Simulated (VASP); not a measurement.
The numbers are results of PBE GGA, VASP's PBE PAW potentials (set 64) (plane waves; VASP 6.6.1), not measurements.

VASP input:

### INCAR
```
SYSTEM = Li
PREC = Accurate
ENCUT = 520
EDIFF = 1E-6
NELM = 100
ALGO = Normal
LREAL = .FALSE.
LASPH = .TRUE.
ISMEAR = 1
SIGMA = 0.1
GGA = PE
LWAVE = .FALSE.
LCHARG = .FALSE.
ISIF = 2
KSPACING = 0.35
KGAMMA = .TRUE.
```

File POSCAR:
```
Li
3.0376830
 -0.5806290518   0.5830805914   0.5682314448
  0.5806290518  -0.5830805914   0.5682314448
  0.5806290518   0.5830805914  -0.5682314448
Li
1
Cart
  0.0000000000   0.0000000000   0.0000000000
```

POTCAR, in this order: Li_sv (PBE.64 set). Program: vasp_std.

The run wrote:

### OSZICAR
```
       N       E                     dE             d eps       ncg     rms          rms(c)
DAV:   1     0.473809388899E+00    0.47381E+00   -0.70911E+02   950   0.423E+02
DAV:   2    -0.177853899496E+01   -0.22523E+01   -0.20712E+01  1305   0.572E+01
DAV:   3    -0.188896864455E+01   -0.11043E+00   -0.10911E+00  1250   0.912E+00
DAV:   4    -0.189175428527E+01   -0.27856E-02   -0.27854E-02  1230   0.144E+00
DAV:   5    -0.189178269319E+01   -0.28408E-04   -0.28408E-04  1250   0.133E-01    0.251E-01
DAV:   6    -0.189062681682E+01    0.11559E-02   -0.27945E-04  1590   0.113E-01    0.142E-01
DAV:   7    -0.189005263637E+01    0.57418E-03   -0.67825E-04  1760   0.168E-01    0.275E-02
DAV:   8    -0.189005257076E+01    0.65610E-07   -0.13525E-05   965   0.399E-02    0.210E-03
DAV:   9    -0.189005110984E+01    0.14609E-05   -0.68968E-07   925   0.122E-02    0.457E-04
DAV:  10    -0.189005036073E+01    0.74911E-06   -0.75551E-08   490   0.420E-03
   1 F= -.18900504E+01 E0= -.18898515E+01  d E =-.596618E-03
```

### OUTCAR
```
------------------------ aborting loop because EDIFF is reached ----------------------------------------
  FORCE on cell =-STRESS in cart. coord.  units (eV):
  Direction    XX          YY          ZZ          XY          YZ          ZX
  --------------------------------------------------------------------------------------
  Total       -0.0853062     -0.0850935     -0.1530238      0.0000000      0.0000000     -0.0000000
  in kB       -6.3365244     -6.3207279    -11.3665714      0.0000000      0.0000000     -0.0000000
  external PRESSURE =      -8.0079412 kB  Pullay stress =       0.0000000 kB
  volume of cell :       21.57
      direct lattice vectors                 reciprocal lattice vectors
    -1.763767000  1.771214000  1.726107000     0.000000000  0.282292258  0.289669180
     1.763767000 -1.771214000  1.726107000     0.283484156  0.000000000  0.289669180
     1.763767000  1.771214000 -1.726107000     0.283484156  0.282292258  0.000000000
 POSITION                                       TOTAL-FORCE (eV/Angst)
 -----------------------------------------------------------------------------------
      0.00000      0.00000      0.00000        -0.000000      0.000000      0.000000
 -----------------------------------------------------------------------------------
    total drift:                               -0.000000     -0.000000      0.000000
  FREE ENERGIE OF THE ION-ELECTRON SYSTEM (eV)
  ---------------------------------------------------
  free  energy   TOTEN  =        -1.8900503607 eV

  energy  without entropy=       -1.8894537430  energy(sigma->0) =       -1.88985149
```
(Selected blocks of OUTCAR.)

The compound is Li in the bcc structure. The cell was not relaxed at this level and is strained from cubic to body-centred orthorhombic (Immm); its one atom stays on a lattice point. The run is one of a series of settings (KGAMMA = .TRUE., KSPACING = 0.35, KPOINTS file removed against the base run), some of them coarse on purpose. Here KSPACING gives an 8×8×8 mesh, against 13×13×13 in the base run. That is coarse for a metal as soft to shear as Li: the difference between the stress along z and those along x and y is mostly an artefact of the mesh, not the crystal's elastic response.
